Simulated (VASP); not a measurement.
VASP input:

### KPOINTS
```
Automatic mesh
0
Gamma
11 11 11
0 0 0
```

POSCAR:
```
NbN
1
    2.2389000000     0.0000000000     2.2389000000
    0.0000000000     2.2389000000     2.2389000000
    2.2389000000     2.2389000000     0.0000000000
Nb N
1 1
Direct
  0.0000000000   0.0000000000   0.0000000000
  0.5000000000   0.5000000000   0.5000000000
```

### INCAR
```
SYSTEM = NbN
PREC = Accurate
ENCUT = 520
EDIFF = 1E-6
NELM = 100
ALGO = Normal
LREAL = .FALSE.
LASPH = .TRUE.
ISMEAR = 1
SIGMA = 0.1
GGA = PE
LMAXMIX = 4
LWAVE = .FALSE.
LCHARG = .FALSE.
ISIF = 2
```

POTCAR, in this order: Nb_sv N (PBE.64 set). Program: vasp_std.

What VASP printed:

**standard output**
```
 -----------------------------------------------------------------------------
|                                                                             |
|     EEEEEEE  RRRRRR   RRRRRR   OOOOOOO  RRRRRR      ###     ###     ###     |
|     E        R     R  R     R  O     O  R     R     ###     ###     ###     |
|     E        R     R  R     R  O     O  R     R     ###     ###     ###     |
|     EEEEE    RRRRRR   RRRRRR   O     O  RRRRRR       #       #       #      |
|     E        R   R    R   R    O     O  R   R                               |
|     E        R    R   R    R   O     O  R    R      ###     ###     ###     |
|     EEEEEEE  R     R  R     R  OOOOOOO  R     R     ###     ###     ###     |
|                                                                             |
|     ERROR: the triple product of the basis vectors is negative exchange     |
|     two basis vectors                                                       |
|                                                                             |
|       ---->  I REFUSE TO CONTINUE WITH THIS SICK JOB ... BYE!!! <----       |
|                                                                             |
 -----------------------------------------------------------------------------
```

Task: Read the log: what went wrong, and how is it fixed?

Result: The cause: the lattice vectors form a left-handed set. VASP stops with an error: ERROR: the triple product of the basis vectors is negative exchange two basis vectors ----> I REFUSE TO CONTINUE WITH THIS SICK JOB ... BYE!!! <---- To mend it, correct POSCAR.
### POSCAR
```
NbN
1
    0.0000000000     2.2389000000     2.2389000000
    2.2389000000     0.0000000000     2.2389000000
    2.2389000000     2.2389000000     0.0000000000
Nb N
1 1
Direct
  0.0000000000   0.0000000000   0.0000000000
  0.5000000000   0.5000000000   0.5000000000
```
The mended run (PBE GGA, plane waves, VASP's PBE PAW potentials (set 64)) converges, and its OSZICAR ends with
```
   1 F= -.20498813E+02 E0= -.20498696E+02  d E =-.351106E-03
```

The compound is NbN in the rock salt structure, the cubic δ form, which competes with hexagonal ones. The cell was not relaxed at this level.
